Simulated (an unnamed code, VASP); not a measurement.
# Cross-check of GeF2 between VASP and the unnamed code

One calculation is typed for both programs; each brings its own data sets. How far apart do they land? Of the first pair: The structure shown is the end of the unnamed-code relaxation below.

Program: the unnamed code. Level of theory: plane waves, with VASP 6.6.1 beside it; PBE. Results are calculated unless marked as measured.

### 1. Starting point

The cell holds 3 atoms: 1 Ge and 2 F. Its edges and angles: a = 3.593 Å, b = 3.593 Å, c = 27.600 Å, α = 90.0°, β = 90.0°, γ = 120.0°. Vacuum lies along c.

### 2. The unnamed code: relaxation, PBE

The unnamed code runs on its PAW soft_1 files.

This run makes the geometry at which the two programs are then compared.

input.yaml

```yaml
crystal:
  lattice:
    - [3.5931813012, 0.0, 0.0]
    - [-1.7965906506, 3.1117862873, 0.0]
    - [0.0, 0.0, 27.6]
  atoms:
    - { symbol: Ge, position: [0.0, 0.0, 0.3623188406] }
    - { symbol: F, position: [0.3333333333, 0.6666666667, 0.3976909481] }
    - { symbol: F, position: [0.6666666667, 0.3333333333, 0.3269467331] }
  periodic: [true, true, false]
kpoints:
  mp_grid: { grid: [9, 9, 1] }
hamiltonian:
  xc: pbe
  pseudopotentials: { kind: paw, paw: { folder: soft_1 } }
scf:
  occupations: { method: gaussian, width: 0.02 }
output:
  forces: true
  stress: true
  eigenvalues: true
  write_density: true
  write_potential: true
  elf: true
  volumetric_format: npy
relax:
  adjacent_minimum: "off"
  f_tol: 0.005
  max_steps: 80
  cell: { stress_2d_tol: 0.02 }
```

Run with:

```
$ dft run input.yaml --threads 4 --pin off --max-ram 16384MiB --backend cpu --events-out ev --progress --plain --runs-dir out
```

Numbers of over 12 decimals in the logs are rounded to 6 here.

The program printed:

```text
Engine: dft, aarch64-unknown-linux-gnu
Pseudopotentials: kind: paw
Pseudopotential: Ge, paw, valence charge 14, recommended cutoff 420 eV (normal), soft_1/Ge.paw
Pseudopotential: F, paw, valence charge 7, recommended cutoff 420 eV (normal), soft_1/F.paw
Functional definition: PBE
  parameter kappa = 0.804
  parameter beta = 0.066725
  exchange = pbe_x(kappa = kappa, mu = beta*pi^2/3)
  correlation = pbe_c(beta = beta)
Crystal: 3 atoms, lattice volume = 308.601 Å³
Basis set: ecut = 420 eV, 5937 PW (Γ), exchange–correlation on 50×50×384 points (8 copies of the dense FFT grid, shifted against one another)
Bands: 18, of which v1, the nominal top of the filled ones, is band 14 counted from 1 (13 counted from 0)
Symmetry: 12 space group operations
Space group: P-3m1 (ITA 164), of the structure as read, at distance tolerance 6.8e-5 Å
k-points: 12 of 81
Non-local potential: Ge, projectors of the file, l = 0: 2, l = 1: 2, l = 2: 3, l = 3: 1
Non-local potential: F, projectors of the file, l = 0: 2, l = 1: 2, l = 2: 1
PAW form: soft (Blöchl's): semilocal exchange-correlation on the pseudo side does not see the compensation charge
PAW one-centre angular grid: Ge, 590 points (default); XC on 64 Gauss nodes
PAW one-centre angular grid: F, 110 points (default); XC on 64 Gauss nodes
Initial density: superposition of atomic densities (neutral atoms: chi_scale 0, normalization atom)
Initial wavefunctions: pseudopotential atomic-orbital guess
Functional: x = pbe(κ = 0.804, μ = 0.219515), c = pbe(β = 0.066725)
SCF iter   1: F=—  HF=-5913.489237 eV  |F-HF|=—  |Δ(HF+E_count)|=         —  Δρ=4.38e-2  dr2=5.94e0  ethr=3.10e-3  ⟨swp⟩=7.9  Hψ=1254  notcnv=0
preconditioner: auto → none  [insulator: Δε(μ)=3.821 eV  Ē_g=20.138 eV  σ=0.020 eV  W_gap=1.00  n_scr=16 (ndim 8)  ℏωp=11.2 eV  f_vac=0.817  D(μ)=0.00/eV (n_scr^D=0)  ε∞_Penn≈1.3]
SCF iter   2: F=—  HF=-5912.323003 eV  |F-HF|=—  |Δ(HF+E_count)|=    1.17e0  Δρ=3.80e-2  dr2=2.32e0  ethr=3.10e-3  ⟨swp⟩=4.0  Hψ=611  notcnv=0
SCF iter   3: F=—  HF=-5911.744666 eV  |F-HF|=—  |Δ(HF+E_count)|=   5.78e-1  Δρ=5.70e-3  dr2=9.74e-2  ethr=3.10e-3  ⟨swp⟩=2.8  Hψ=505  notcnv=0
SCF iter   4: F=—  HF=-5911.732526 eV  |F-HF|=—  |Δ(HF+E_count)|=   1.21e-2  Δρ=3.37e-3  dr2=2.85e-2  ethr=3.48e-4  ⟨swp⟩=3.6  Hψ=569  notcnv=0
SCF iter   5: F=—  HF=-5911.725028 eV  |F-HF|=—  |Δ(HF+E_count)|=   7.50e-3  Δρ=2.46e-4  dr2=7.42e-5  ethr=1.02e-4  ⟨swp⟩=2.2  Hψ=346  notcnv=0
SCF iter   6: F=—  HF=-5911.725141 eV  |F-HF|=—  |Δ(HF+E_count)|=   1.13e-4  Δρ=1.22e-4  dr2=3.73e-5  ethr=2.65e-7  ⟨swp⟩=3.0  Hψ=454  notcnv=0
SCF iter   7: F=—  HF=-5911.725134 eV  |F-HF|=—  |Δ(HF+E_count)|=   7.33e-6  Δρ=5.09e-5  dr2=6.86e-6  ethr=1.33e-7  ⟨swp⟩=2.8  Hψ=404  notcnv=0
SCF iter   8: F=—  HF=-5911.725132 eV  |F-HF|=—  |Δ(HF+E_count)|=   1.59e-6  Δρ=1.28e-5  dr2=3.75e-7  ethr=2.45e-8  ⟨swp⟩=2.2  Hψ=287  notcnv=0
SCF iter   9: F=-5911.725132 eV  HF=-5911.725132 eV  |F-HF|=3.31e-9  |Δ(HF+E_count)|=   9.32e-8  Δρ=2.01e-6  dr2=8.64e-9  ethr=3.57e-10  ⟨swp⟩=14.2  Hψ=1958  notcnv=0
SCF 1 converged in 9 iterations: F = -5911.725132 eV  dr2 = 8.64e-9
  greatest PAW one-centre occupation: 0.999 electrons in one spin orbital (limit 2), on the Ge atom at site 0 (counted from 0), in its partial waves of l = 2
relax step   1: F+E_penalty+E_count = -5911.72513194 eV  Δ(F+E_penalty+E_count) = +0.000e0 eV  max|allowed force component| = 8.139e-6 eV/Å  Δτ_max = 0.0000 Å  P = +0.002 N/m  Ω = 308.601 Å³  fix = [c, alpha, beta]  reactions: c +0.000 N/m  (9 SCF iters, dr2 threshold 1.00e-7 eV, accepted)
Initial density: handed on by an earlier stage of this run
Initial wavefunctions: pseudopotential atomic-orbital guess (no wavefunctions were taken with the density)
iter 1 solved again at ethr=4.56e-7 eV; its pass at ethr=3.10e-3 eV (dr2=1.28e-4 eV) is discarded
SCF iter   1: F=—  HF=-5911.725091 eV  |F-HF|=—  |Δ(HF+E_count)|=         —  Δρ=1.16e-6  dr2=1.44e-9  ethr=4.56e-7  ⟨swp⟩=5.2  Hψ=2164  notcnv=0
eigensolver tolerance schedule: the retry pair's looser diagonalisation over-reported the residual by 88404.09 of it (diagonalisation noise at an unbounded share of the residual, at the tolerance the schedule requests for it); recorded, not acted on — ethr = c·dr2/N_el stays at c = 1.0e-1
preconditioner: auto → none  [insulator: Δε(μ)=2.695 eV  Ē_g=19.512 eV  σ=0.020 eV  W_gap=1.00  n_scr=16 (ndim 8)  ℏωp=11.2 eV  f_vac=0.830  D(μ)=0.00/eV (n_scr^D=0)  ε∞_Penn≈1.3]
SCF iter   2: F=—  HF=-5911.725132 eV  |F-HF|=—  |Δ(HF+E_count)|=   4.08e-5  Δρ=9.54e-7  dr2=2.06e-9  ethr=5.15e-12  ⟨swp⟩=4.8  Hψ=726  notcnv=0
SCF iter   3: F=—  HF=-5911.725132 eV  |F-HF|=—  |Δ(HF+E_count)|=  4.83e-10  Δρ=4.43e-7  dr2=3.06e-10  ethr=5.15e-12  ⟨swp⟩=2.1  Hψ=385  notcnv=0
SCF iter   4: F=—  HF=-5911.725132 eV  |F-HF|=—  |Δ(HF+E_count)|=  6.59e-10  Δρ=3.00e-7  dr2=2.33e-10  ethr=1.09e-12  ⟨swp⟩=2.9  Hψ=381  notcnv=0
SCF iter   5: F=—  HF=-5911.725132 eV  |F-HF|=—  |Δ(HF+E_count)|=  6.86e-10  Δρ=6.94e-8  dr2=9.86e-12  ethr=1.00e-12  ⟨swp⟩=2.7  Hψ=339  notcnv=0
SCF iter   6: F=-5911.725132 eV  HF=-5911.725132 eV  |F-HF|=1.55e-11  |Δ(HF+E_count)|=  1.19e-10  Δρ=2.34e-8  dr2=6.57e-13  ethr=1.00e-12  ⟨swp⟩=8.3  Hψ=1202  notcnv=0
SCF 2 converged in 6 iterations: F = -5911.725132 eV  dr2 = 6.57e-13
relax step   2: F+E_penalty+E_count = -5911.72513194 eV  Δ(F+E_penalty+E_count) = -5.265e-9 eV  max|allowed force component| = 3.071e-6 eV/Å  Δτ_max = 0.0000 Å  P = +0.001 N/m  Ω = 308.601 Å³  fix = [c, alpha, beta]  reactions: c +0.000 N/m  stress off target by 1.38e-3 N/m on what of the cell is left free  SCF on the basis re-selected at this cell (its energy is not comparable with the rows above)  (6 SCF iters)
basis re-selected at this cell: Δ(F+E_penalty+E_count) = -5.265e-9 eV, ΔP = -0.000 N/m vs the last step (what re-selecting the basis moved, of the pressure what is left beyond the Pulay correction that the steps carried, after the strain that the cell walked since its last selection, with what the two solves' SCF thresholds leave and, on support functions, any second-order correction that the steps lacked; it is no m [...]
SCF converged after 6 iterations
Free energy (F): -5911.725132 eV
Harris-Foulkes:  -5911.725132 eV  (|F-HF|=1.55e-11)
Internal energy: -5911.725132 eV  (E = F + TS)
E sigma→0 (E₀):  -5911.725132 eV
Fermi energy:    -5.527093 eV
--- Per-component energies (eV) ---
  E_band       = -567.658231
  E_kinetic    = 482.704326
  E_local      = -41134.147273  (includes V_loc(G=0)·N_el)
  E_nonlocal   = 382.778403
  E_hartree    = 20189.317771
  E_xc         = -225.694938
  E_vxc        = -261.839084  (∫ρ·V_xc dr)
  E_paw        = -2411.015393  (= ΣΔE_a)
  E_vpaw       = -415.791605  (= ΣTr[D̂ρ^β])
  E_aug_tail   = 0.001425  (compensation charges beyond the density's cutoff)
  E_ewald      = 16804.330548
  E_smearing   = -0.000000  (= −TS)
  E_closure    = -0.000000  (closes the sum)
  Σ components = -5911.725132   (vs F -5911.725132, Δ=0.00e0)
--- Forces (eV/Å), atoms counted from 1 ---
  atom   1  Ge    -0.00000000     0.00000000     0.00000000
  atom   2  F     -0.00000000     0.00000000    -0.00000307
  atom   3  F      0.00000000     0.00000000     0.00000307
  max |Σ_I F_I| component: 4.63e-18 eV/Å
--- 2D stress c σ (N/m, compression-positive) ---
        0.001377       0.000000       0.000000
        0.000000       0.001377       0.000000
        0.000000       0.000000       0.000000
  P = ½ c Tr σ = 0.0014 N/m
--- Band table (eV; the first three rows and the last of 12) ---
  k-point 0: bands = [... 10 lower, -10.2044, -10.2044, -9.5840, -8.8211, -4.1794, -0.4702, -0.4702, -0.3918]
  k-point 1: bands = [... 10 lower, -10.1424, -10.0567, -9.5236, -8.5374, -3.9581, -0.9593 (-0.9593°), -0.3759, -0.0792]
  k-point 2: bands = [... 10 lower, -10.1222, -9.9484, -9.4798, -7.9738, -3.4424, -1.5374, -0.1478, 0.4585]
  k-point 11: bands = [... 10 lower, -10.6029, -9.5667, -9.5667, -6.8749, -1.7911, -1.1590, -1.1590, 3.5605]
  ° read free of the cell's end (the report's vacuum.weakly_bound_levels)
--- Relaxed structure (1 steps of the walk, 1 accepted, 1 SCFs on fresh bases) ---
  F+E_penalty+E_count = -5911.72513194 eV   max|allowed force component| = 3.071e-6 eV/Å   (the final SCF, on the basis selected at the relaxed cell)
  cell:  # Å, volume = 308.6015 Å³
    - [3.593181, 0.0, 0.0]
    - [-1.796591, 3.111786, 0.0]
    - [0.0, 0.0, 27.6]
  atoms:
    - { symbol: Ge, position: [0.0, 0.0, 0.3623188406] }
    - { symbol: F, position: [0.333333, 0.666667, 0.3976909481] }
    - { symbol: F, position: [0.666667, 0.333333, 0.3269467331] }
```

The job ended after 3 s (4 threads of Arm Neoverse V1, shared host; peak memory 0.59 GiB).

The column dr2 measures how far the density is from self-consistency, as an energy; F and HF (Harris–Foulkes) agree once it is small.

### 3. VASP: single point, PBE, relaxed cell, pair 1

The same cell, functional, mesh and smearing now go to VASP, with its own data sets.

Lines of VASP's logs that name or quote its potential files are left out.

INCAR

```
SYSTEM = GeF2
PREC = Accurate
ENCUT = 520
EDIFF = 1E-06
NELM = 120
ISMEAR = 0
SIGMA = 0.02
LREAL = .FALSE.
ALGO = Normal
GGA = PE
NBANDS = 20
LORBIT = 11
LWAVE = .FALSE.
LCHARG = .FALSE.
ISIF = 2
LDIPOL = .TRUE.
IDIPOL = 3
DIPOL = 0.5 0.5 0.362
LVHAR = .TRUE.
LASPH = .TRUE.
GGA_COMPAT = .FALSE.
EFERMI = MIDGAP
NELMDL = -8
KPAR = 2
```

POSCAR

```
GeF2
1.0
    3.5931813012      0.0000000000      0.0000000000
   -1.7965906506      3.1117862873      0.0000000000
    0.0000000000      0.0000000000     27.6000000000
Ge F
1 2
Direct
    0.0000000000      0.0000000000      0.3623188406
    0.3333333333      0.6666666667      0.3976909481
    0.6666666667      0.3333333333      0.3269467331
```

KPOINTS

```
Automatic mesh
0
Gamma
9 9 1
0 0 0
```

PAW data sets: Ge_d and F (PBE family, release 64).

Run with:

```
$ mpirun -np 2 vasp_std
```

The program printed:

```text
[banner, memory and clock lines left out]
running    2 mpi-ranks, on    1 nodes
 distrk:  each k-point on    1 cores,    2 groups
 distr:  one band on    1 cores,    1 groups

 POSCAR found type information on POSCAR GeF
 POSCAR found :  2 types and       3 ions
 LDA part: xc-table for (Slater+PW92), standard interpolation
 POSCAR, INCAR and KPOINTS ok, starting setup
 FFT: planning ... GRIDC
 FFT: planning ... GRID_SOFT
 FFT: planning ... GRID
 WAVECAR not read
 entering main loop
       N       E                     dE             d eps       ncg     rms          rms(c)
DAV:   1     0.272320918463E+03    0.27232E+03   -0.12415E+04   548   0.131E+03
DAV:   2     0.323323952302E+02   -0.23999E+03   -0.22970E+03   664   0.300E+02
DAV:   3    -0.143115343358E+02   -0.46644E+02   -0.45631E+02   640   0.150E+02
DAV:   4    -0.154795013445E+02   -0.11680E+01   -0.11657E+01   580   0.304E+01
DAV:   5    -0.155100193777E+02   -0.30518E-01   -0.30506E-01   652   0.495E+00
DAV:   6    -0.155103565649E+02   -0.33719E-03   -0.33718E-03   600   0.447E-01
DAV:   7    -0.155103714724E+02   -0.14908E-04   -0.14907E-04   676   0.859E-02
DAV:   8    -0.155103716811E+02   -0.20872E-06   -0.20871E-06   532   0.909E-03    0.771E+00
DAV:   9    -0.137564004146E+02    0.17540E+01   -0.97741E+00   680   0.321E+01    0.280E+00
DAV:  10    -0.137377048632E+02    0.18696E-01   -0.40184E-01   504   0.422E+00    0.163E+00
DAV:  11    -0.137237765192E+02    0.13928E-01   -0.10143E-01   532   0.328E+00    0.308E-01
DAV:  12    -0.137236260033E+02    0.15052E-03   -0.15215E-02   652   0.124E+00    0.101E-01
DAV:  13    -0.137245201211E+02   -0.89412E-03   -0.13827E-03   492   0.382E-01    0.319E-02
DAV:  14    -0.137245785990E+02   -0.58478E-04   -0.11262E-04   628   0.116E-01    0.102E-02
DAV:  15    -0.137246170453E+02   -0.38446E-04   -0.10405E-05   556   0.321E-02    0.505E-03
DAV:  16    -0.137246580518E+02   -0.41007E-04   -0.29701E-06   544   0.174E-02    0.171E-03
DAV:  17    -0.137247010529E+02   -0.43001E-04   -0.18395E-06   432   0.122E-02    0.941E-04
DAV:  18    -0.137247257319E+02   -0.24679E-04   -0.11424E-06   476   0.558E-03    0.755E-04
DAV:  19    -0.137247331502E+02   -0.74183E-05   -0.42979E-07   516   0.628E-03    0.287E-04
DAV:  20    -0.137247364234E+02   -0.32733E-05   -0.49383E-08   488   0.170E-03    0.214E-04
DAV:  21    -0.137247395446E+02   -0.31212E-05   -0.63177E-08   480   0.200E-03    0.108E-04
DAV:  22    -0.137247409000E+02   -0.13554E-05   -0.20934E-08   464   0.127E-03    0.103E-04
DAV:  23    -0.137247412947E+02   -0.39462E-06   -0.38785E-09   396   0.580E-04
   1 F= -.13724741E+02 E0= -.13724741E+02  d E =0.000000E+00
```

OUTCAR, selected parts (step 3):

```text
ion  position               nearest neighbor table
   1  0.000  0.000  0.362-   3 2.29   2 2.29   3 2.29   2 2.29   3 2.29   2 2.29
   2  0.333  0.667  0.398-   1 2.29   1 2.29   1 2.29
   3  0.667  0.333  0.327-   1 2.29   1 2.29   1 2.29

  LATTYP: Found a hexagonal cell.
 ALAT       =     3.5931813012
 C/A-ratio  =     7.6812155264

 Subroutine GETGRP returns: Found 12 space group operations
 (whereof  6 operations were pure point group operations)

The static configuration has the point symmetry C_3v.
 The point group associated with its full space group is D_3d.

 Found     12 irreducible k-points:

   k-points           NKPTS =     12   k-points in BZ     NKDIM =     12   number of bands    NBANDS=     20

   dimension x,y,z NGX =    28 NGY =   28 NGZ =  210
   dimension x,y,z NGXF=    56 NGYF=   56 NGZF=  420

   ENCUT  =  520.0 eV  38.22 Ry    6.18 a.u.   6.68  6.68 51.32*2*pi/ulx,y,z

   NELECT =      28.0000    total number of electrons

 k-points in reciprocal lattice and weights: Automatic mesh
   0.00000000  0.00000000  0.00000000       0.012
   0.11111111  0.00000000  0.00000000       0.074
   0.22222222 -0.00000000  0.00000000       0.074
   0.33333333 -0.00000000  0.00000000       0.074
   0.44444444 -0.00000000  0.00000000       0.074
   0.11111111  0.11111111  0.00000000       0.074
   0.22222222  0.11111111  0.00000000       0.148
   0.33333333  0.11111111  0.00000000       0.148
   0.44444444  0.11111111  0.00000000       0.074
   0.22222222  0.22222222  0.00000000       0.074
   0.33333333  0.22222222  0.00000000       0.148
   0.33333333  0.33333333  0.00000000       0.025

 dipolmoment           0.000000      0.000000      0.000001 electrons x Angstroem

 average (electrostatic) potential at core
       1 -84.2132       2 -83.9661       3 -83.9661

 E-fermi :  -4.3636

 k-point     1 :       0.0000    0.0000    0.0000
  band No.  band energies     occupation
    ...
     10      -9.1326      2.00000
     11      -9.0343      2.00000
     12      -9.0343      2.00000
     13      -8.4111      2.00000
     14      -7.6574      2.00000
     15      -3.0182      0.00000
     16       0.6878      0.00000
     17       0.6878      0.00000
     18       0.7886      0.00000
     19       1.0812      0.00000
    ...

 k-point     2 :       0.1111    0.0000    0.0000
  band No.  band energies     occupation
    ...
     10      -9.3496      2.00000
     11      -8.9717      2.00000
     12      -8.8866      2.00000
     13      -8.3503      2.00000
     14      -7.3737      2.00000
     15      -2.7969      0.00000
     16       0.2014      0.00000
     17       0.7822      0.00000
     18       1.0943      0.00000
     19       1.2661      0.00000
    ...

 k-point     3 :       0.2222   -0.0000    0.0000
  band No.  band energies     occupation
    ...
     10      -9.6290      2.00000
     11      -8.9503      2.00000
     12      -8.7781      2.00000
     13      -8.3058      2.00000
     14      -6.8097      2.00000
     15      -2.2818      0.00000
     16      -0.3791      0.00000
     17       1.0106      0.00000
     18       1.6352      0.00000
     19       1.8129      0.00000
    ...

  Total       -0.0221690     -0.0221690     -0.0755940      0.0000000      0.0000000      0.0000000
  in kB       -0.1150955     -0.1150955     -0.3924643      0.0000000      0.0000000      0.0000000
  external PRESSURE =      -0.2075518 kB  Pullay stress =       0.0000000 kB

  energy-cutoff  :      520.00
  volume of cell :      308.60
      direct lattice vectors                 reciprocal lattice vectors
     3.593181301  0.000000000  0.000000000     0.278304910  0.160679415  0.000000000
    -1.796590651  3.111786287  0.000000000     0.000000000  0.321358830  0.000000000
     0.000000000  0.000000000 27.600000000     0.000000000  0.000000000  0.036231884

 POSITION                                       TOTAL-FORCE (eV/Angst)
 -----------------------------------------------------------------------------------
      0.00000      0.00000     10.00000        -0.000000      0.000000     -0.000000
     -0.00000      2.07452     10.97627        -0.000000     -0.000000      0.008758
      1.79659      1.03726      9.02373         0.000000      0.000000     -0.008758
 -----------------------------------------------------------------------------------
    total drift:                               -0.000000      0.000000      0.000340

  FREE ENERGIE OF THE ION-ELECTRON SYSTEM (eV)
  ---------------------------------------------------
  free  energy   TOTEN  =       -13.7247412947 eV

  energy  without entropy=      -13.7247412947  energy(sigma->0) =      -13.72474129

 vacuum level on the upper side and lower side of the slab         1.173         1.173

 total charge
# of ion       s       p       d       tot
------------------------------------------
    1        1.467   0.390  10.039  11.896
    2        1.746   4.303   0.000   6.049
    3        1.746   4.303   0.000   6.049
--------------------------------------------------
tot          4.959   8.996  10.039  23.994

[... 3 further parts left out ...]
```

The run ends at a pressure of -0.02 GPa, with forces up to 0.0088 eV/Å.

### 4. Comparison

Known differences besides the potentials themselves: the unnamed code cuts the interaction across the vacuum, VASP repeats the sheet with a dipole correction (LDIPOL); the cutoff is 420 eV in the unnamed code and 520 eV in VASP. Total energies have different zeros and are not compared.

The two programs side by side:

```tsv
quantity	unnamed code	VASP	difference
gap on the k mesh (eV)	2.695	2.691	+0.005
```

The largest component of a force difference here is 9 meV/Å. A gap on the mesh is an upper bound, since the band edges may lie between its points. Where the cell holds vacuum, a pressure given here is an average over it and none of the material.

[end of part 1 of 2]

[Lines on the potential files, build, host, timing and source positions are cut from VASP's logs without a mark.]

[Logs are printed without paths, hosts, clocks, repeated set-up lines and the standing remarks that a program may print on its own settings, such as how far it seeks lower states.]

[Hosts, paths, dates, database ids (printed as entryN), source tags and the programs' standing remarks are cut or masked in the printed files.]

[VASP runs that did not converge can be left out without a line of their own.]
